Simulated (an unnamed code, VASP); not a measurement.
# Cross-check of GaN ((8,0) GaN nanotube) between VASP and the unnamed code, part 2 of 2

One calculation is typed for both programs; each brings its own data sets. How far apart do they land? Of the first pair: The structure shown is the start of the unnamed-code relaxation below; VASP solves that cell, so the two are compared at the walk's first step.

VASP 6.6.1 and the unnamed code.

So far. Step 4 (Differences): The forces differ by 4.6 meV/Å r.m.s., which is 3.0 % of the r.m.s. force of 0.156 eV/Å (both taken over all components). Step 5 (unnamed code: relaxation, PBE): This is the run of step 2 again, met here at its other cell.

## Step 6: VASP: single point, PBE, relaxed atoms in a fixed cell, pair 2

Level of this step: PBE; plane waves and PAW (Ga_d, N) (VASP).

The same cell, functional, mesh and smearing now go to VASP, with its own data sets.

Input file INCAR:

```
SYSTEM = GaN
PREC = Accurate
ENCUT = 600
EDIFF = 1E-06
NELM = 120
ISMEAR = -1
SIGMA = 0.05
LREAL = Auto
ALGO = Normal
GGA = PE
NBANDS = 168
LORBIT = 11
LWAVE = .FALSE.
LCHARG = .FALSE.
ISIF = 2
LASPH = .TRUE.
GGA_COMPAT = .FALSE.
EFERMI = MIDGAP
KPAR = 4
```

Input file POSCAR:

```
GaN
1.0
   14.9600000000      0.0000000000      0.0000000000
    0.0000000000     14.9600000000      0.0000000000
    0.0000000000      0.0000000000      5.6384118170
Ga N
16 16
Direct
    0.2289169724      0.4999888921      0.0009841880
    0.3082870044      0.6916907798      0.0009938130
    0.3082870044      0.3082870044      0.0009938130
    0.4999888921      0.7710608118      0.0009841880
    0.4999888921      0.2289169724      0.0009841880
    0.6916907798      0.6916907798      0.0009938130
    0.6916907798      0.3082870044      0.0009938130
    0.7710608118      0.4999888921      0.0009841880
    0.2495331282      0.6037379161      0.5009890378
    0.2495331282      0.3962398681      0.5009890378
    0.3962398681      0.7504446560      0.5009890378
    0.3962398681      0.2495331282      0.5009890378
    0.6037379161      0.7504446560      0.5009890378
    0.6037379161      0.2495331282      0.5009890378
    0.7504446560      0.6037379161      0.5009890378
    0.7504446560      0.3962398681      0.5009890378
    0.2202235590      0.4999888921      0.3323376045
    0.3021173160      0.6978604682      0.3323497260
    0.3021173160      0.3021173160      0.3323497260
    0.4999888921      0.7797542252      0.3323376045
    0.4999888921      0.2202235590      0.3323376045
    0.6978604682      0.6978604682      0.3323497260
    0.6978604682      0.3021173160      0.3323497260
    0.7797542252      0.4999888921      0.3323376045
    0.2414849631      0.6070667995      0.8323449624
    0.2414849631      0.3929109847      0.8323449624
    0.3929109847      0.7584928210      0.8323449624
    0.3929109847      0.2414849631      0.8323449624
    0.6070667995      0.7584928210      0.8323449624
    0.6070667995      0.2414849631      0.8323449624
    0.7584928210      0.6070667995      0.8323449624
    0.7584928210      0.3929109847      0.8323449624
```

Input file KPOINTS:

```
Automatic mesh
0
Gamma
1 1 11
0 0 0
```

PAW data sets: Ga_d and N (PBE family, release 64).

Started as:

```sh
> mpirun -np 4 vasp_std
```

Numbers of over 12 decimals in the logs are rounded to 6 here.

What it wrote:

```text
[... set-up lines as in an earlier step ...]
 entering main loop
       N       E                     dE             d eps       ncg     rms          rms(c)
DAV:   1     0.383837237173E+04    0.38384E+04   -0.13151E+05  2056   0.218E+03
DAV:   2     0.900099927776E+03   -0.29383E+04   -0.28447E+04  2144   0.589E+02
DAV:   3    -0.326889458603E+02   -0.93279E+03   -0.89012E+03  2696   0.248E+02
DAV:   4    -0.212062104806E+03   -0.17937E+03   -0.17673E+03  2688   0.937E+01
[...]
DAV:  22    -0.181167257284E+03   -0.65475E-05   -0.92698E-06  2536   0.268E-02    0.242E-03
DAV:  23    -0.181167258642E+03   -0.13579E-05   -0.37806E-06  1712   0.121E-02    0.187E-03
DAV:  24    -0.181167259495E+03   -0.85334E-06   -0.11342E-06  1408   0.844E-03
   1 F= -.18116726E+03 E0= -.18116726E+03  d E =-.131425E-07
```

Parts of OUTCAR (step 6):

```text
  Total       -0.7019382     -0.7019382    -19.3388417     -0.0000000      0.0000000      0.0000000
  in kB       -0.8912294     -0.8912294    -24.5539327     -0.0000000      0.0000000      0.0000000
  external PRESSURE =      -8.7787972 kB  Pullay stress =       0.0000000 kB

 POSITION                                       TOTAL-FORCE (eV/Angst)
 -----------------------------------------------------------------------------------
      3.42460      7.47983      0.00555        -0.015179     -0.000000     -0.001047
      4.61197     10.34769      0.00560        -0.010668      0.010668     -0.001666
      4.61197      4.61197      0.00560        -0.010668     -0.010668     -0.001666
      7.47983     11.53507      0.00555         0.000000      0.015179     -0.001047
      7.47983      3.42460      0.00555         0.000000     -0.015179     -0.001047
     10.34769     10.34769      0.00560         0.010668      0.010668     -0.001666
     10.34769      4.61197      0.00560         0.010668     -0.010668     -0.001666
     11.53507      7.47983      0.00555         0.015179     -0.000000     -0.001047
      3.73302      9.03192      2.82478        -0.013739      0.005499     -0.001340
      3.73302      5.92775      2.82478        -0.013739     -0.005499     -0.001340
      5.92775     11.22665      2.82478        -0.005499      0.013739     -0.001340
      5.92775      3.73302      2.82478        -0.005499     -0.013739     -0.001340
      9.03192     11.22665      2.82478         0.005499      0.013739     -0.001340
      9.03192      3.73302      2.82478         0.005499     -0.013739     -0.001340
[...]
-----------------------------------------------------------------------------------
    total drift:                                0.000038      0.000038      0.007153

  FREE ENERGIE OF THE ION-ELECTRON SYSTEM (eV)
  ---------------------------------------------------
  free  energy   TOTEN  =      -181.1672594951 eV

  energy  without entropy=     -181.1672594819  energy(sigma->0) =     -181.16725949

[... 1 part as in an earlier step ...]

[... 2 further parts left out ...]
[key lines of the parts left out:]
E-fermi :  -1.4424
```

## Step 7: Side by side

What differs besides the data sets and the points named for the pairs above, as far as they apply: the cutoff is 420 eV in the unnamed code and 600 eV in VASP (PREC = Accurate, projectors in real space). Total energies have different zeros and are not compared.

Compared:

```
              quantity  unnamed  VASP  difference
        pressure (GPa)   -0.78  -0.88       +0.10
gap on the k mesh (eV)   1.805  1.804      +0.001
```

The largest component of a force difference here is 8 meV/Å. A gap on the mesh is an upper bound, since the band edges may lie between its points.

## Step 8: unnamed code: relaxation, PBE

The two programs are compared at the cell with which this relaxation starts, whose forces are those of its first step. The cell compared in this pair holds 1286.63 Å³, against 1261.89 Å³ for the pair before.

The structure compared here is the start of the unnamed-code relaxation; VASP solves that cell, so the two are compared at the walk's first step.

Input file input.yaml:

```yaml
crystal:
  lattice:
    - [14.96, 0.0, 0.0]
    - [0.0, 14.96, 0.0]
    - [0.0, 0.0, 5.7489689115]
  atoms:
    - { symbol: Ga, position: [0.2267742, 0.499988892, 0.999068478] }
    - { symbol: Ga, position: [0.306775657, 0.693202127, 0.999075493] }
    - { symbol: Ga, position: [0.306775657, 0.306775657, 0.999075493] }
    - { symbol: Ga, position: [0.499988892, 0.773203585, 0.999068478] }
    - { symbol: Ga, position: [0.499988892, 0.2267742, 0.999068478] }
    - { symbol: Ga, position: [0.693202127, 0.693202127, 0.999075493] }
    - { symbol: Ga, position: [0.693202127, 0.306775657, 0.999075493] }
    - { symbol: Ga, position: [0.773203585, 0.499988892, 0.999068478] }
    - { symbol: "N", position: [0.217597323, 0.499988892, 0.334255385] }
    - { symbol: "N", position: [0.300265508, 0.699712277, 0.334266558] }
    - { symbol: "N", position: [0.300265508, 0.300265508, 0.334266558] }
    - { symbol: "N", position: [0.499988892, 0.782380462, 0.334255385] }
    - { symbol: "N", position: [0.499988892, 0.217597323, 0.334255385] }
    - { symbol: "N", position: [0.699712277, 0.699712277, 0.334266558] }
    - { symbol: "N", position: [0.699712277, 0.300265508, 0.334266558] }
    - { symbol: "N", position: [0.782380462, 0.499988892, 0.334255385] }
    - { symbol: Ga, position: [0.247554825, 0.604556441, 0.499071491] }
    - { symbol: Ga, position: [0.247554825, 0.395421343, 0.499071491] }
    - { symbol: Ga, position: [0.395421343, 0.752422959, 0.499071491] }
    - { symbol: Ga, position: [0.395421343, 0.247554825, 0.499071491] }
    - { symbol: Ga, position: [0.604556441, 0.752422959, 0.499071491] }
    - { symbol: Ga, position: [0.604556441, 0.247554825, 0.499071491] }
    - { symbol: Ga, position: [0.752422959, 0.604556441, 0.499071491] }
    - { symbol: Ga, position: [0.752422959, 0.395421343, 0.499071491] }
    - { symbol: "N", position: [0.239061663, 0.608069792, 0.834262218] }
    - { symbol: "N", position: [0.239061663, 0.391907992, 0.834262218] }
    - { symbol: "N", position: [0.391907992, 0.760916121, 0.834262218] }
    - { symbol: "N", position: [0.391907992, 0.239061663, 0.834262218] }
    - { symbol: "N", position: [0.608069792, 0.760916121, 0.834262218] }
    - { symbol: "N", position: [0.608069792, 0.239061663, 0.834262218] }
    - { symbol: "N", position: [0.760916121, 0.608069792, 0.834262218] }
    - { symbol: "N", position: [0.760916121, 0.391907992, 0.834262218] }
kpoints:
  mp_grid: { grid: [1, 1, 11] }
  band_path: { path: ["Γ", Z], npoints: 90 }
scf:
  occupations: { method: fermi_dirac, width: 0.05 }
hamiltonian:
  xc: pbe
relax:
  max_steps: 40
  f_tol: 0.02
output:
  stress: true
```

Started as:

```sh
> dft run input.yaml --threads 4 --pin off --max-ram 16384MiB --backend cpu --events-out ev --progress --plain --runs-dir out
```

What it wrote:

```text
[...]
Crystal: 32 atoms, lattice volume = 1286.628 Å³
Basis set: ecut = 420 eV, 25159 PW (Γ), exchange–correlation on 200×200×80 points (8 copies of the dense FFT grid, shifted against one another)
Bands: 176, of which v1, the nominal top of the filled ones, is band 144 counted from 1 (143 counted from 0)
Symmetry: 8 space group operations
[...]
k-points: 6 of 11 (time reversal used)
[...]
- { symbol: N, position: [0.696084, 0.303894, 0.330745] }
    - { symbol: N, position: [0.777243, 0.499989, 0.330734] }
[...]
- { symbol: Ga, position: [0.603045, 0.748775, 0.502593] }
    - { symbol: Ga, position: [0.603045, 0.251203, 0.502593] }
    - { symbol: Ga, position: [0.748775, 0.603045, 0.502593] }
    - { symbol: Ga, position: [0.748775, 0.396933, 0.502593] }
[...]
- { symbol: N, position: [0.606104, 0.756171, 0.830740] }
    - { symbol: N, position: [0.606104, 0.243807, 0.830740] }
    - { symbol: N, position: [0.756171, 0.606104, 0.830740] }
    - { symbol: N, position: [0.756171, 0.393874, 0.830740] }
```

It took 11 min on 4 threads of Arm Neoverse V1, shared host; peak memory 12 GiB.

## Step 9: VASP: single point, PBE, start cell, pair 3

The same cell, functional, mesh and smearing now go to VASP, with its own data sets.

INCAR, as its differences from that of step 6:

```diff
@@ -2,3 +2,3 @@
 PREC = Accurate
-ENCUT = 600
+ENCUT = 520
 EDIFF = 1E-06
```

Input file POSCAR:

```
GaN
1.0
   14.9600000000      0.0000000000      0.0000000000
    0.0000000000     14.9600000000      0.0000000000
    0.0000000000      0.0000000000      5.7489689115
Ga N
16 16
Direct
    0.2267741979      0.4999889037      0.9990685440
    0.3067756684      0.6932021390      0.9990755018
    0.3067756684      0.3067756684      0.9990755018
    0.4999889037      0.7732036096      0.9990685440
    0.4999889037      0.2267741979      0.9990685440
    0.6932021390      0.6932021390      0.9990755018
    0.6932021390      0.3067756684      0.9990755018
    0.7732036096      0.4999889037      0.9990685440
    0.2475548462      0.6045564505      0.4990714064
    0.2475548462      0.3954213569      0.4990714064
    0.3954213569      0.7524229612      0.4990714064
    0.3954213569      0.2475548462      0.4990714064
    0.6045564505      0.7524229612      0.4990714064
    0.6045564505      0.2475548462      0.4990714064
    0.7524229612      0.6045564505      0.4990714064
    0.7524229612      0.3954213569      0.4990714064
    0.2175973262      0.4999889037      0.3342554169
    0.3002655080      0.6997122994      0.3342665493
    0.3002655080      0.3002655080      0.3342665493
    0.4999889037      0.7823804813      0.3342554169
    0.4999889037      0.2175973262      0.3342554169
    0.6997122994      0.6997122994      0.3342665493
    0.6997122994      0.3002655080      0.3342665493
    0.7823804813      0.4999889037      0.3342554169
    0.2390616644      0.6080697861      0.8342622953
    0.2390616644      0.3919080214      0.8342622953
    0.3919080214      0.7609161430      0.8342622953
    0.3919080214      0.2390616644      0.8342622953
    0.6080697861      0.7609161430      0.8342622953
    0.6080697861      0.2390616644      0.8342622953
    0.7609161430      0.6080697861      0.8342622953
    0.7609161430      0.3919080214      0.8342622953
```

KPOINTS is that of step 6.

Started as:

```sh
> mpirun -np 4 vasp_std
```

What it wrote:

```text
[... set-up lines as in an earlier step ...]
 entering main loop
       N       E                     dE             d eps       ncg     rms          rms(c)
DAV:   1     0.354595190636E+04    0.35460E+04   -0.12314E+05  2104   0.199E+03
DAV:   2     0.711606092265E+03   -0.28343E+04   -0.27589E+04  2264   0.537E+02
DAV:   3    -0.766131696519E+02   -0.78822E+03   -0.75757E+03  2672   0.229E+02
DAV:   4    -0.212172534402E+03   -0.13556E+03   -0.13310E+03  2632   0.832E+01
[...]
DAV:  22    -0.180346445387E+03   -0.24997E-04   -0.11869E-05  2080   0.270E-02    0.168E-03
DAV:  23    -0.180346447173E+03   -0.17857E-05   -0.19021E-06  1592   0.126E-02    0.101E-03
DAV:  24    -0.180346448022E+03   -0.84895E-06   -0.90254E-07  1504   0.785E-03
   1 F= -.18034645E+03 E0= -.18034645E+03  d E =-.140692E-06
```

Parts of OUTCAR (step 9):

```text
  Total       -6.4100862     -6.4100862    -48.1566896      0.0000000      0.0000000     -0.0000000
  in kB       -7.9821761     -7.9821761    -59.9672399      0.0000000      0.0000000     -0.0000000
  external PRESSURE =     -25.3105307 kB  Pullay stress =       0.0000000 kB

 POSITION                                       TOTAL-FORCE (eV/Angst)
 -----------------------------------------------------------------------------------
      3.39254      7.47983      5.74361         0.044753      0.000000      0.431229
      4.58936     10.37030      5.74365         0.033744     -0.033744      0.428474
      4.58936      4.58936      5.74365         0.033744      0.033744      0.428474
      7.47983     11.56713      5.74361         0.000000     -0.044753      0.431229
      7.47983      3.39254      5.74361         0.000000      0.044753      0.431229
     10.37030     10.37030      5.74365        -0.033744     -0.033744      0.428474
     10.37030      4.58936      5.74365        -0.033744      0.033744      0.428474
     11.56713      7.47983      5.74361        -0.044753     -0.000000      0.431229
      3.70342      9.04416      2.86915         0.041559     -0.019223      0.430191
      3.70342      5.91550      2.86915         0.041559      0.019223      0.430191
      5.91550     11.25625      2.86915         0.019223     -0.041559      0.430191
      5.91550      3.70342      2.86915         0.019223      0.041559      0.430191
      9.04416     11.25625      2.86915        -0.019223     -0.041559      0.430191
      9.04416      3.70342      2.86915        -0.019223      0.041559      0.430191
[...]
-----------------------------------------------------------------------------------
    total drift:                               -0.000018     -0.000018      0.005845

  FREE ENERGIE OF THE ION-ELECTRON SYSTEM (eV)
  ---------------------------------------------------
  free  energy   TOTEN  =      -180.3464480221 eV

  energy  without entropy=     -180.3464478814  energy(sigma->0) =     -180.34644795

[... 1 part as in an earlier step ...]

[... 2 further parts left out ...]
[key lines of the parts left out:]
E-fermi :  -1.6026
```

## Step 10: Differences

Forces on 10 of the 32 atoms, those with the largest forces and the largest differences (eV/Å; atoms numbered as in POSCAR):

```csv
atom,"unnamed code x, y, z","VASP x, y, z"
Ga2,"0.034, -0.034, 0.439","0.034, -0.034, 0.428"
Ga3,"0.034, 0.034, 0.439","0.034, 0.034, 0.428"
Ga7,"-0.034, 0.034, 0.439","-0.034, 0.034, 0.428"
N17,"0.133, 0.000, -0.439","0.138, 0.000, -0.430"
N20,"0.000, -0.133, -0.439","0.000, -0.138, -0.430"
N21,"0.000, 0.133, -0.439","0.000, 0.138, -0.430"
N24,"-0.133, 0.000, -0.439","-0.138, 0.000, -0.430"
N25,"0.123, -0.051, -0.439","0.127, -0.053, -0.430"
N26,"0.123, 0.051, -0.439","0.127, 0.053, -0.430"
N27,"0.051, -0.123, -0.439","0.053, -0.127, -0.430"
```

The forces differ by 5.5 meV/Å r.m.s., which is 2.2 % of the r.m.s. force of 0.255 eV/Å (both taken over all components).

## Step 11: Outcome

- r.m.s. force difference (single point, PBE, start cell, pair 1): 4.6 meV/Å
- difference in gap on the k mesh (single point, PBE, relaxed atoms in a fixed cell, pair 2): 0.0011 eV
- r.m.s. force difference (single point, PBE, start cell, pair 3): 2.2 % of the r.m.s. force

**Reading.** The r.m.s. force difference is 2.2 % of the r.m.s. force (single point, PBE, start cell, pair 3), within the 3 % picked in this series as the mark of a large difference. 1 further pair of this series is not shown here. How closely two codes agree says nothing of how well the functional describes the real material.

[Lines on the potential files, build, host, timing and source positions are cut from VASP's logs without a mark.]

[Logs are printed without paths, hosts, clocks, repeated set-up lines and the standing remarks that a program may print on its own settings, such as how far it seeks lower states.]

[Hosts, paths, dates, database ids (printed as entryN), source tags and the programs' standing remarks are cut or masked in the printed files.]

[VASP runs that did not converge can be left out without a line of their own.]
